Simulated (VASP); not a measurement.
Write the native input for VASP 6.6.1 that does the following.

| Item | Value |
| --- | --- |
| Task | electric field gradients |
| Functional | PBEsol |
| Potentials or basis | VASP PAW PBE potentials, release 64 (Te, Rh_pv, O) |
| Cutoff | 520 eV |
| k mesh | 15 × 15 × 10 |
| Occupations | fermi-dirac, width 0.15 eV |
| Spin | no spin polarisation |
| Dipole correction | no |
| Further INCAR settings | ALGO = Fast; EDIFF = 1e-08; NBANDS = 20 |

The structure of TeRhO lies in POSCAR:

```
TeRhO
1.0
    3.4380864807      0.0000000000      0.0000000000
   -1.7190432403      2.9774702327      0.0000000000
    0.0000000000      0.0000000000      4.6318518331
Te Rh O
1 1 1
Direct
    0.3333333333      0.6666666667      0.3002071268
    0.0000000000      0.0000000000     -0.0482618436
    0.6666666667      0.3333333333      0.7480547166
```

The cell comes from a database or a generator and needn't be the stable form of this composition.

One way to write it, as run:

INCAR

```
SYSTEM = TeRhO
PREC = Accurate
ENCUT = 520
EDIFF = 1E-8
ISMEAR = -1
SIGMA = 0.15
LREAL = .FALSE.
LASPH = .TRUE.
NELM = 100
ALGO = Fast
ISIF = 2
LWAVE = .FALSE.
LCHARG = .FALSE.
GGA = PS
LEFG = .TRUE.
NBANDS = 20
```

KPOINTS

```
Automatic mesh
0
G
  15 15 10
  0 0 0
```

Potentials or basis: VASP PAW PBE potentials, release 64 (Te, Rh_pv, O).

Command:

```sh
$ cat potpaw_PBE.64/Te/POTCAR potpaw_PBE.64/Rh_pv/POTCAR potpaw_PBE.64/O/POTCAR > POTCAR
$ mpirun -np 1 vasp_std > vasp.out
```

Results of the run:

```
Pressure               : 0.0 GPa
Largest force          : 0.017 eV/Å
Band gap on the k mesh : none (metal or under the smearing width)
```

Caveat: the PAW data sets were made with another functional, which shifts forces and pressure a little; an odd number of electrons without spin polarisation forces a metal; a magnetic or distorted state may lie lower.

Wall time 2.7 min on 1 thread of Intel(R) Xeon(R) 6975P-C (Granite Rapids), on a shared host, peak memory 0.36 GiB.
